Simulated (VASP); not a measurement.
Calculation: LDA (Ceperley-Alder, Perdew-Zunger), VASP's LDA PAW potentials (set 64) (plane waves; VASP 6.6.1).

VASP input:

KPOINTS:
```
Automatic mesh
0
Gamma
5 5 5
0 0 0
```

File POSCAR:
```
KNbO3
1.0
  3.9557813885   0.0000000000   0.0000000000
  0.0000000000   3.9557813885   0.0000000000
  0.0000000000   0.0000000000   3.9557813885
K Nb O
1 1 3
Cartesian
  0.0000000000   0.0000000000   0.0000000000
  1.9778906943   1.9778906943   1.9778906943
  0.0000000000   1.9778906943   1.9778906943
  1.9778906943   0.0000000000   1.9778906943
  1.9778906943   1.9778906943   0.0000000000
```

INCAR:
```
LASPH = .True.   # aspherical one-centre terms
EDIFFG = -0.001   # ionic stop
ISMEAR = 0   # Gaussian
SYSTEM = KNbO3
ALGO = Normal
SIGMA = 0.05   # width (eV)
IBRION = 1   # quasi-Newton
LREAL = .False.   # projection in real space or not
NELM = 100   # most electronic steps
NSW = 30
LMAXMIX = 4
PREC = Accurate
ISIF = 2
EDIFF = 1E-8
LCHARG = .False.
ENCUT = 520
LWAVE = .False.
```

POTCAR, in this order: K_sv Nb_sv O (LDA.64 set). Program: vasp_std.

### Question
Estimate the energy per atom (σ→0).

### Answer

- energy per atom (σ→0): -8.571 eV/atom

File OSZICAR:
```
...
DAV:  10    -0.428557520664E+02    0.39606E-03   -0.11792E-02   704   0.892E-01    0.640E-02
DAV:  11    -0.428557136845E+02    0.38382E-04   -0.76823E-04   720   0.210E-01    0.319E-02
DAV:  12    -0.428557173503E+02   -0.36658E-05   -0.94257E-05   768   0.109E-01    0.175E-02
DAV:  13    -0.428557174481E+02   -0.97732E-07   -0.11722E-05   784   0.345E-02    0.447E-03
DAV:  14    -0.428557171436E+02    0.30443E-06   -0.16327E-06   736   0.150E-02    0.114E-03
DAV:  15    -0.428557171523E+02   -0.87152E-08   -0.22854E-07   904   0.336E-03    0.480E-04
DAV:  16    -0.428557171515E+02    0.85038E-09   -0.61987E-09   464   0.747E-04
   1 F= -.42855717E+02 E0= -.42855717E+02  d E =-.428557E+02
```

The structure comes from a computed database's KNbO3 entry (Pm-3m); how it stands against other phases isn't given here. It was relaxed first, which changed the volume by -5 %. The start is the result of an earlier pass.
